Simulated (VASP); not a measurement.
A 71-atom supercell of AlN (wurtzite) holds N vacancy in charge state -2. It is relaxed twice, with the total moment held at 1 and at 3 μB. Calculation: PBE GGA, VASP's PBE PAW potentials (set 64) (plane waves; VASP). Run with PREC = Normal, LREAL = Auto, ISYM = 0, NELECT = 285.0, EDIFF = 1E-5, 400 eV cut-off, 1×1×1 Γ-centred mesh, Gaussian smearing of 0.050 eV, potentials Al N.

The cell is charged, with a uniform compensating background. The supercell is sampled at Γ alone, which is coarse: total energies, pressure and levels can be off, energies of defects by several tenths of an eV.

Q: Which spin state lies lower, and by how much?

A: The state with 1 μB lies lower, by 0.29 eV.

The cell is a supercell with a defect, built from AlN (wurtzite).
